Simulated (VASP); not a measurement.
Consider the following.

```
CELL_PARAMETERS angstrom
      0.00000     2.02606     2.11672
      2.12739     0.00000     2.11672
      2.12739     2.02606     0.00000
ATOMIC_POSITIONS crystal
  V  0.00000 0.00000 0.00000
  N  0.49031 0.50969 0.50969
```

Calculation: PBE GGA, VASP's PBE PAW potentials (set 64) (plane waves; VASP). Numerical set-up: 520 eV cut-off, 14×14×14 Γ-centred mesh, first-order Methfessel-Paxton smearing of 0.10 eV, potentials V_sv N.

Task: Give the stress tensor in GPa (positive for a compressed cell).

Result: 
```
-16.63    0.00    0.00
  0.00    0.68    0.00
  0.00    0.00  -16.14
```
The pressure is its mean diagonal, -10.70 GPa.

The compound is VN in the rock salt structure, which distorts at low temperature. The cell was not relaxed at this level, atoms are displaced from their ideal sites. The run is not spin-polarised, so no magnetic state was tried. VASP warned that the highest band is occupied, so more bands are needed.
